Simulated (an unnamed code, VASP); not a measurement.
# Te2Pt (1T PtTe2 monolayer): VASP beside the unnamed code

One calculation is typed for both programs; each brings its own data sets. How far apart do they land? Of the first pair: The structure shown is the start of the unnamed-code relaxation below; VASP solves that cell, so the two are compared at the walk's first step.

Program: the unnamed code. Level of theory: plane waves, with VASP 6.6.1 beside it; PBE. Results are calculated unless marked as measured.

**1. The structure**

The cell holds 3 atoms: 1 Pt and 2 Te. Cell: a = 4.025 Å, b = 4.025 Å, c = 16.160 Å, α = 90.0°, β = 90.0°, γ = 120.0°. As first built, before any earlier steps moved the atoms or strained the cell (in the runner's words): own sheet built from covalent radii; start for a relaxation. Vacuum lies along c.

**2. The unnamed code: relaxation, PBE**

The unnamed code runs on its PAW soft_1 files.

The two programs are compared at the cell with which this relaxation starts, whose forces are those of its first step.

Input file input.yaml:

```yaml
crystal:
  lattice:
    - [4.0247258603, 0.0, 0.0]
    - [-2.0123629302, 3.4855148383, 0.0]
    - [0.0, 0.0, 16.16]
  atoms:
    - { symbol: Pt, position: [0.0, 0.0, 0.5] }
    - { symbol: Te, position: [0.3333333333, 0.6666666667, 0.5862516748] }
    - { symbol: Te, position: [0.6666666667, 0.3333333333, 0.4137483252] }
kpoints:
  mp_grid: { grid: [7, 7, 1] }
scf:
  occupations: { method: fermi_dirac, width: 0.05 }
  max_iter: 100
  lower_state_search: "off"
hamiltonian:
  xc: pbe
  pseudopotentials: { kind: paw, paw: { folder: soft_1 } }
relax:
  adjacent_minimum: "off"
  f_tol: 0.01
  max_steps: 60
  cell: { fix: [c, alpha, beta] }
```

The run is started by

```console
$ dft run input.yaml --threads 4 --pin off --max-ram 10240MiB --backend cpu --events-out ev --progress --plain --runs-dir out
```

Numbers of over 12 decimals in the logs are rounded to 6 here.

Output:

```text
Engine: dft, aarch64-unknown-linux-gnu
Pseudopotentials: kind: paw
Pseudopotential: Pt, paw, valence charge 18, recommended cutoff 420 eV (normal), soft_1/Pt.paw
Pseudopotential: Te, paw, valence charge 16, recommended cutoff 420 eV (normal), soft_1/Te.paw
Functional definition: PBE
  parameter kappa = 0.804
  parameter beta = 0.066725
  exchange = pbe_x(kappa = kappa, mu = beta*pi^2/3)
  correlation = pbe_c(beta = beta)
Crystal: 3 atoms, lattice volume = 226.696 Å³
Basis set: ecut = 420 eV, 4447 PW (Γ), exchange–correlation on 54×54×240 points (8 copies of the dense FFT grid, shifted against one another)
Bands: 30, of which v1, the nominal top of the filled ones, is band 25 counted from 1 (24 counted from 0)
Symmetry: 12 space group operations
Space group: P-3m1 (ITA 164), of the structure as read, at distance tolerance 6.1e-5 Å
k-points: 8 of 49
Non-local potential: Pt, projectors of the file, l = 0: 3, l = 1: 2, l = 2: 2, l = 3: 1
Non-local potential: Te, projectors of the file, l = 0: 2, l = 1: 2, l = 2: 2, l = 3: 1
PAW form: soft (Blöchl's): semilocal exchange-correlation on the pseudo side does not see the compensation charge
PAW one-centre angular grid: Pt, 590 points (default); XC on 64 Gauss nodes
PAW one-centre angular grid: Te, 590 points (default); XC on 64 Gauss nodes
Initial density: superposition of atomic densities (neutral atoms: chi_scale 0, normalization atom)
Initial wavefunctions: pseudopotential atomic-orbital guess
Functional: x = pbe(κ = 0.804, μ = 0.219515), c = pbe(β = 0.066725)
SCF iter   1: F=—  HF=-26486.347199 eV  |F-HF|=—  |Δ(HF+E_count)|=         —  Δρ=3.35e-2  dr2=2.40e0  ethr=3.10e-3  ⟨swp⟩=9.9  Hψ=1227  notcnv=0
preconditioner: auto → Resta (q_TF=auto, 2.121 Å⁻¹)  ε∞=3.0  [insulator: Δε(μ)=1.204 eV  Ē_g=8.218 eV  σ=0.050 eV  W_gap=1.00  n_scr=40 (ndim 8)  ℏωp=11.6 eV  f_vac=0.604  D(μ)=0.00/eV (n_scr^D=0)  ε∞_Penn≈3.0  vacuum switching on, ρ_ref=4.9e-3 e/Å³]
SCF iter   2: F=—  HF=-26486.105465 eV  |F-HF|=—  |Δ(HF+E_count)|=   2.42e-1  Δρ=1.54e-2  dr2=1.16e0  ethr=3.10e-3  ⟨swp⟩=3.0  Hψ=561  notcnv=0  defer=1
SCF iter   3: F=—  HF=-26485.921101 eV  |F-HF|=—  |Δ(HF+E_count)|=   1.84e-1  Δρ=8.56e-3  dr2=1.02e-1  ethr=2.32e-3  ⟨swp⟩=2.8  Hψ=388  notcnv=0
SCF iter   4: F=—  HF=-26485.906987 eV  |F-HF|=—  |Δ(HF+E_count)|=   1.41e-2  Δρ=1.16e-3  dr2=4.02e-3  ethr=2.03e-4  ⟨swp⟩=3.0  Hψ=361  notcnv=0  defer=1
SCF iter   5: F=—  HF=-26485.906999 eV  |F-HF|=—  |Δ(HF+E_count)|=   1.16e-5  Δρ=2.07e-4  dr2=1.81e-4  ethr=8.04e-6  ⟨swp⟩=2.0  Hψ=327  notcnv=0  defer=1
SCF iter   6: F=—  HF=-26485.907085 eV  |F-HF|=—  |Δ(HF+E_count)|=   8.60e-5  Δρ=8.44e-5  dr2=1.87e-5  ethr=3.62e-7  ⟨swp⟩=2.0  Hψ=317  notcnv=0  defer=1
SCF iter   7: F=—  HF=-26485.907132 eV  |F-HF|=—  |Δ(HF+E_count)|=   4.67e-5  Δρ=2.25e-5  dr2=3.45e-6  ethr=3.73e-8  ⟨swp⟩=3.1  Hψ=486  notcnv=0  defer=1
SCF iter   8: F=—  HF=-26485.907132 eV  |F-HF|=—  |Δ(HF+E_count)|=   7.41e-8  Δρ=5.63e-6  dr2=1.30e-7  ethr=6.90e-9  ⟨swp⟩=3.0  Hψ=415  notcnv=0  defer=1
SCF iter   9: F=-26485.907132 eV  HF=-26485.907132 eV  |F-HF|=2.34e-8  |Δ(HF+E_count)|=   6.66e-8  Δρ=2.14e-6  dr2=2.99e-8  ethr=2.00e-10  ⟨swp⟩=5.2  Hψ=848  notcnv=0
SCF 1 converged in 9 iterations: F = -26485.907132 eV  dr2 = 2.99e-8
  greatest PAW one-centre occupation: 1.000 electrons in one spin orbital (limit 2), on the Pt atom at site 0 (counted from 0), in its partial waves of l = 0
relax step   1: F+E_penalty+E_count = -26485.90713177 eV  Δ(F+E_penalty+E_count) = +0.000e0 eV  max|allowed force component| = 5.301e-2 eV/Å  Δτ_max = 0.0000 Å  P = -0.098 GPa  Ω = 226.696 Å³  fix = [c, alpha, beta]  reactions: c -0.105 GPa  (9 SCF iters, dr2 threshold 1.00e-7 eV, accepted)
[...]
relax step   2: F+E_penalty+E_count = -26485.90477829 eV  Δ(F+E_penalty+E_count) = +2.353e-3 eV  max|allowed force component| = 1.667e-1 eV/Å  Δτ_max = 0.0211 Å  P = +0.257 GPa  Ω = 226.742 Å³  energy of the carried Pulay correction = -4.180e-6 eV  fix = [c, alpha, beta]  (6 SCF iters, dr2 threshold 1.76e-7 eV, rejected (line search))
[...]
relax step   3: F+E_penalty+E_count = -26485.90742083 eV  Δ(F+E_penalty+E_count) = -2.891e-4 eV  max|allowed force component| = 8.462e-4 eV/Å  Δτ_max = 0.0045 Å  P = -0.005 GPa  Ω = 226.587 Å³  energy of the carried Pulay correction = +1.004e-5 eV  fix = [c, alpha, beta]  reactions: c -0.002 GPa  (8 SCF iters, accepted)
[...]
relax step   4: F+E_penalty+E_count = -26485.90741160 eV  Δ(F+E_penalty+E_count) = +9.228e-6 eV  max|allowed force component| = 8.424e-4 eV/Å  Δτ_max = 0.0000 Å  P = -0.005 GPa  Ω = 226.587 Å³  fix = [c, alpha, beta]  reactions: c -0.002 GPa  stress off target by 6.36e-3 GPa on what of the cell is left free  SCF on the basis re-selected at this cell (its energy is not comparable with the rows above)  (5 SCF iters)
basis re-selected at this cell: Δ(F+E_penalty+E_count) = +9.228e-6 eV, ΔP = +0.000 GPa vs the last step (what re-selecting the basis moved, of the pressure what is left beyond the Pulay correction that the steps carried, after the strain that the cell walked since its last selection, with what the two solves' SCF thresholds leave and, on support functions, any second-order correction that the steps lacked; it is no m [...]
SCF converged after 5 iterations
Free energy (F): -26485.907412 eV
Harris-Foulkes:  -26485.907412 eV  (|F-HF|=7.28e-12)
Internal energy: -26485.907384 eV  (E = F + TS)
E sigma→0 (E₀):  -26485.907398 eV
Entropy (-TS):   -0.000028 eV (-0.009 meV/atom)
Fermi energy:    1.468905 eV
--- Per-component energies (eV) ---
  E_band       = -1301.520955
  E_kinetic    = 940.072271
  E_local      = -28815.702059  (includes V_loc(G=0)·N_el)
  E_nonlocal   = 334.184867
  E_hartree    = 13911.756046
  E_xc         = -476.785359
  E_vxc        = -474.524465  (∫ρ·V_xc dr)
  E_paw        = -18826.012737  (= ΣΔE_a)
  E_vpaw       = -1109.064628  (= ΣTr[D̂ρ^β])
  E_aug_tail   = 0.001249  (compensation charges beyond the density's cutoff)
  E_ewald      = 6446.578338
  E_smearing   = -0.000028  (= −TS)
  E_closure    = -0.000000  (closes the sum)
  Σ components = -26485.907412   (vs F -26485.907412, Δ=0.00e0)
--- Forces (eV/Å), atoms counted from 1 ---
  atom   1  Pt     0.00000000     0.00000000     0.00000000
  atom   2  Te    -0.00000000     0.00000000    -0.00084243
  atom   3  Te     0.00000000    -0.00000000     0.00084243
  max |Σ_I F_I| component: 5.78e-19 eV/Å
--- Stress (GPa, compression-positive) ---
       -0.006363       0.000000      -0.000000
        0.000000      -0.006363       0.000000
       -0.000000       0.000000      -0.001663
  P = ⅓ Tr σ = -0.0048 GPa (-0.048 kbar)
--- Relaxed structure (3 steps of the walk, 2 accepted, 1 SCFs on fresh bases) ---
  F+E_penalty+E_count = -26485.90741160 eV   max|allowed force component| = 8.424e-4 eV/Å   (the final SCF, on the basis selected at the relaxed cell)
  cell:  # Å, volume = 226.5869 Å³
    - [4.023754, 2.8860551188621565e-11, 0]
    - [-2.011877, 3.484673, 0]
    - [0, 0, 16.16]
  atoms:
    - { symbol: Pt, position: [0, 0, 0.500000] }
    - { symbol: Te, position: [0.333333, 0.666667, 0.585971] }
    - { symbol: Te, position: [0.666667, 0.333333, 0.414029] }
```

Elapsed: 3.8 s, on 4 threads of Arm Neoverse V1, shared host; peak memory 0.48 GiB.

Reading the cycles: dr2 is the Hartree energy of the density residual (eV), the measure of convergence; HF is the Harris–Foulkes estimate of the energy, which meets the free energy F at convergence.

**3. VASP: single point, PBE, start cell, pair 1**

The same cell, functional, mesh and smearing now go to VASP, with its own data sets.

Lines of VASP's logs that name or quote its potential files are left out.

Input file INCAR:

```
SYSTEM = Te2Pt
PREC = Accurate
ENCUT = 400
EDIFF = 1E-06
NELM = 120
ISMEAR = -1
SIGMA = 0.05
LREAL = .FALSE.
ALGO = Normal
GGA = PE
NBANDS = 17
LASPH = .TRUE.
LORBIT = 11
LWAVE = .FALSE.
LCHARG = .FALSE.
ISIF = 2
GGA_COMPAT = .FALSE.
EFERMI = MIDGAP
```

Input file POSCAR:

```
Te2Pt
1.0
    4.0247260000      0.0000000000      0.0000000000
   -2.0123630000      3.4855150000      0.0000000000
    0.0000000000      0.0000000000     16.1600000000
Pt Te
1 2
Direct
    0.0000000000      0.0000000000      0.5000000000
    0.3333333812      0.6666667623      0.5862516708
    0.6666666188      0.3333332377      0.4137483292
```

Input file KPOINTS:

```
Automatic mesh
0
Gamma
7 7 1
0 0 0
```

Potentials, in the order of the species: Pt and Te (PBE family, release 64).

The run is started by

```console
$ mpirun -np 1 vasp_std
```

Output:

```text
[banner, memory and clock lines left out]
running    1 mpi-ranks, on    1 nodes
 distrk:  each k-point on    1 cores,    1 groups
 distr:  one band on    1 cores,    1 groups

 POSCAR found type information on POSCAR PtTe
 POSCAR found :  2 types and       3 ions
 LDA part: xc-table for (Slater+PW92), standard interpolation
 POSCAR, INCAR and KPOINTS ok, starting setup
 FFT: planning ... GRIDC
 FFT: planning ... GRID_SOFT
 FFT: planning ... GRID
 WAVECAR not read
 entering main loop
       N       E                     dE             d eps       ncg     rms          rms(c)
DAV:   1     0.127913843297E+03    0.12791E+03   -0.66212E+03   272   0.779E+02
DAV:   2    -0.328004365820E+01   -0.13119E+03   -0.12650E+03   378   0.156E+02
DAV:   3    -0.137424825575E+02   -0.10462E+02   -0.10386E+02   332   0.522E+01
DAV:   4    -0.139849495070E+02   -0.24247E+00   -0.24232E+00   397   0.843E+00
DAV:   5    -0.139872716218E+02   -0.23221E-02   -0.23221E-02   422   0.859E-01    0.113E+01
DAV:   6    -0.136473215979E+02    0.33995E+00   -0.28136E+00   280   0.144E+01    0.714E+00
DAV:   7    -0.135414739786E+02    0.10585E+00   -0.90359E-01   285   0.873E+00    0.299E+00
DAV:   8    -0.134946520781E+02    0.46822E-01   -0.97463E-02   350   0.285E+00    0.825E-01
DAV:   9    -0.134905884381E+02    0.40636E-02   -0.34600E-02   324   0.148E+00    0.260E-01
DAV:  10    -0.134907363725E+02   -0.14793E-03   -0.21522E-03   367   0.307E-01    0.216E-01
DAV:  11    -0.134907857506E+02   -0.49378E-04   -0.12793E-04   366   0.688E-02    0.128E-01
DAV:  12    -0.134907335400E+02    0.52211E-04   -0.12238E-04   342   0.101E-01    0.613E-02
DAV:  13    -0.134907439740E+02   -0.10434E-04   -0.39630E-05   308   0.308E-02    0.318E-02
DAV:  14    -0.134907552839E+02   -0.11310E-04   -0.27344E-06   276   0.100E-02    0.317E-02
DAV:  15    -0.134907688946E+02   -0.13611E-04   -0.43793E-06   319   0.129E-02    0.178E-02
DAV:  16    -0.134907850423E+02   -0.16148E-04   -0.44210E-06   299   0.656E-03    0.610E-03
DAV:  17    -0.134907957388E+02   -0.10696E-04   -0.13318E-06   247   0.863E-03    0.751E-03
DAV:  18    -0.134908100801E+02   -0.14341E-04   -0.61925E-07   253   0.477E-03    0.237E-03
DAV:  19    -0.134908144803E+02   -0.44002E-05   -0.16529E-07   270   0.289E-03    0.117E-03
DAV:  20    -0.134908160162E+02   -0.15359E-05   -0.11904E-07   261   0.238E-03    0.106E-03
DAV:  21    -0.134908164523E+02   -0.43618E-06   -0.22861E-08   263   0.593E-04
   1 F= -.13490816E+02 E0= -.13490800E+02  d E =-.326645E-04
```

(Continued in part 2 of 2.)

[Lines on the potential files, build, host, timing and source positions are cut from VASP's logs without a mark.]

[Logs are printed without paths, hosts, clocks, repeated set-up lines and the standing remarks that a program may print on its own settings, such as how far it seeks lower states.]

[Hosts, paths, dates, database ids (printed as entryN), source tags and the programs' standing remarks are cut or masked in the printed files.]

[VASP runs that did not converge can be left out without a line of their own.]
